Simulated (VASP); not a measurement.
A cell of CdI₂ (1T layered) near equilibrium:

```yaml
crystal:
  lattice:
    - [2.16515, -3.75014, 0.00000]
    - [2.16515, 3.75014, 0.00000]
    - [0.00000, 0.00000, 7.40816]
  atoms:
    - { symbol: Cd, position: [0.00000, 0.00000, 0.00000] }
    - { symbol: I, position: [0.33333, 0.66667, 0.23190] }
    - { symbol: I, position: [0.66667, 0.33333, 0.76810] }
```

Computed with PBE GGA, VASP's PBE PAW potentials (set 64) (plane waves; VASP 6.6.1).

Without a dispersion term in the relaxation, distances and binding between the weakly bound layers, chains or molecules are unreliable, and so is what depends on them. Unless said otherwise, spin-orbit coupling is left out, though it shifts the bands of the heavy elements here.

```json
[
 {"run": "as it is", "ΔE (meV/atom)": "0.0", "σxx": "0.12", "σyy": "0.12", "σzz": "0.19", "largest shear component, with its sign (GPa)": "0.00", "gap (eV)": "2.41"},
 {"run": "after one change", "ΔE (meV/atom)": "1.4", "σxx": "0.57", "σyy": "0.57", "σzz": "0.59", "largest shear component, with its sign (GPa)": "0.00", "gap (eV)": "2.43"}
]
```
Stress is in GPa, positive when the cell is compressed; gaps are those on the k-mesh, and 0.00 means metallic.

Task: Name the change that produced these shifts.
A. isotropic strain of -0.5 %
B. biaxial strain of +2.0 % in the yz plane
C. biaxial strain of -2.0 % in the xy plane with the ions relaxed
D. isotropic strain of -2.0 % with the ions relaxed

Result: A, isotropic strain of -0.5 %

The compound is CdI2 in the 1T layered structure.
